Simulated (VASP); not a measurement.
Level of theory: LDA (Ceperley-Alder, Perdew-Zunger), VASP's LDA PAW potentials (set 64) (plane waves; VASP).

VASP ran on this input.

File POSCAR:
```
PtAs2
1.0
  6.0297000000   0.0000000000   0.0000000000
  0.0000000000   6.0297000000   0.0000000000
  0.0000000000   0.0000000000   6.0297000000
As Pt
8 4
Cart
  3.7203249000   5.3242251000   0.7054749000
  0.7054749000   3.7203249000   5.3242251000
  3.7203249000   3.7203249000   3.7203249000
  2.3093751000   2.3093751000   2.3093751000
  5.3242251000   0.7054749000   3.7203249000
  5.3242251000   2.3093751000   0.7054749000
  0.7054749000   5.3242251000   2.3093751000
  2.3093751000   0.7054749000   5.3242251000
  0.0000000000   3.0148500000   3.0148500000
  3.0148500000   0.0000000000   3.0148500000
  0.0000000000   0.0000000000   0.0000000000
  3.0148500000   3.0148500000   0.0000000000
```

**INCAR**
```
ALGO  =  Normal
EDIFF  =  1E-6
ENCUT  =  300
ISIF  =  2
ISMEAR  =  0
LASPH  =  .TRUE.
LCHARG  =  .FALSE.
LMAXMIX  =  6
LREAL  =  .FALSE.
LWAVE  =  .FALSE.
NELM  =  100
PREC  =  Accurate
SIGMA  =  0.02
SYSTEM  =  PtAs2
```

KPOINTS:
```
Automatic mesh
0
Gamma
1 1 1
0 0 0
```

POTCAR, in this order: As Pt (LDA.64 set). Program: vasp_std.

At this cut-off the stress carries a Pulay error, which pulls relaxed volumes low.

Problem. Predict the energy per atom (σ→0), pressure.

Solution. 
| Item | Result |
|---|---|
| energy per atom (σ→0) | -7.208 eV/atom |
| pressure | -12.04 GPa |

**OSZICAR**
```
...
DAV:   7    -0.866937069682E+02    0.54994E+00   -0.26111E+00   104   0.621E+00    0.446E+00
DAV:   8    -0.864984313445E+02    0.19528E+00   -0.39230E-01   112   0.271E+00    0.925E-01
DAV:   9    -0.864944114117E+02    0.40199E-02   -0.31801E-02   112   0.652E-01    0.446E-01
DAV:  10    -0.864930247094E+02    0.13867E-02   -0.39759E-03   112   0.237E-01    0.840E-02
DAV:  11    -0.864930520234E+02   -0.27314E-04   -0.48780E-04   112   0.750E-02    0.344E-02
DAV:  12    -0.864930443521E+02    0.76712E-05   -0.43617E-05   112   0.286E-02    0.636E-03
DAV:  13    -0.864930445805E+02   -0.22834E-06   -0.37433E-06    88   0.703E-03
   1 F= -.86493045E+02 E0= -.86493045E+02  d E =-.123818E-11
```

The structure is a typed PtAs2 crystal. The cell was not relaxed at this level. The k-mesh is coarse (spacing up to 1.04 per Å, 2π included), so the numbers may not be converged in it. The run is one of a series of settings (KPOINTS 1×1×1 Γ-centred mesh against the base run), some of them coarse on purpose.
